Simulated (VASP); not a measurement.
Consider the following.

```xyz
2
Lattice="0.0000 3.3717 3.3717 3.3717 0.0000 3.3717 3.3717 3.3717 0.0000" Properties=species:S:1:pos:R:3 pbc="T T T"
Mo     0.0000     0.0000     0.0000
Te     1.6859     1.6859     1.6859
```

The numbers are results of r2SCAN meta-GGA, VASP's PBE PAW potentials (set 64) (plane waves; VASP), not measurements. Settings: no spin polarisation (magnetic states weren't tried), 400 eV cut-off, 9×9×9 Γ-centred mesh, first-order Methfessel-Paxton smearing of 0.10 eV, potentials Mo_sv Te.

Energy and stress use the plane-wave basis of the starting cell.

Question: The ions, cell shape and volume are relaxed. What does this cell relax into?

Answer: 
```xyz
2
Lattice="0.0000 3.0315 3.0315 3.0315 0.0000 3.0315 3.0315 3.0315 0.0000" Properties=species:S:1:pos:R:3 pbc="T T T"
Mo     6.0630     6.0630     6.0630
Te     1.5158     1.5158     1.5158
```
Space group F-43m (216), at a tolerance of 0.03 Å.

Question: How do energy and volume change from the first to the last step?

Answer: The energy (σ→0) changes by -583.9 meV/atom and the volume by -27.3 %, in 4 ionic steps.

The structure was generated: MoTe was put into the zinc blende type (F-43m), which need not be its known phase. This run relaxes it. Symmetry was kept, so distortions that lower it aren't found.
